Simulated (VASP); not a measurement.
Input:

```xyz
1
Lattice="0.0000 2.0297 2.0297 2.0297 0.0000 2.0297 2.0297 2.0297 0.0000" Properties=species:S:1:pos:R:3 pbc="T T T"
Al     0.0000     0.0000     0.0000
```

Calculation: PBE GGA with D4 dispersion, VASP's PBE PAW potentials (set 64) (plane waves; VASP). Settings: 520 eV cut-off, 16×16×16 Γ-centred mesh, first-order Methfessel-Paxton smearing of 0.10 eV, potentials Al.

Q: The job: Al (fcc), 1 atom, PBE-D4, static run, 520 eV, 16×16×16 Γ-centred mesh. Roughly how much core time does it take on a busy server core?

A: About 20 core-seconds (one run on a shared machine, a rough figure). It had 145 irreducible k-points, 5 bands, up to 464 plane waves and 11 electronic steps.

The compound is Al in the fcc structure. This cell is one point of a volume scan, at 1.06 of the reference volume.
